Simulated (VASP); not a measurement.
Consider the following.

```yaml
crystal:
  lattice:
    - [0.00000, 3.16078, 3.16078]
    - [3.16078, 0.00000, 3.16078]
    - [3.16078, 3.16078, 0.00000]
  atoms:
    - { symbol: Mg, position: [0.25000, 0.25000, 0.25000] }
    - { symbol: Mg, position: [0.72627, 0.77373, 0.77373] }
    - { symbol: Si, position: [0.00000, 0.00000, 0.00000] }
```

These are PBEsol GGA, VASP's PBE PAW potentials (set 64) (plane waves; VASP 6.6.1) values and carry that method's errors. Run with 480 eV cut-off, 6×6×6 Γ-centred mesh, Gaussian smearing of 0.050 eV, potentials Mg Si.

Q: Which forces act on the atoms, in eV/Å?

A: 
```tsv
atom	Fx	Fy	Fz
Mg1	0.259	0.000	0.000
Mg2	-0.649	0.000	0.000
Si3	0.390	0.000	0.000
```

Q: Give the stress tensor in GPa (positive for a compressed cell).

A: 
```
0.55  0.00  0.00
0.00  0.22  0.79
0.00  0.79  0.22
```
The pressure is its mean diagonal, 0.33 GPa.

The compound is Mg2Si in the antifluorite structure. This cell was strained or had an atom moved on purpose.
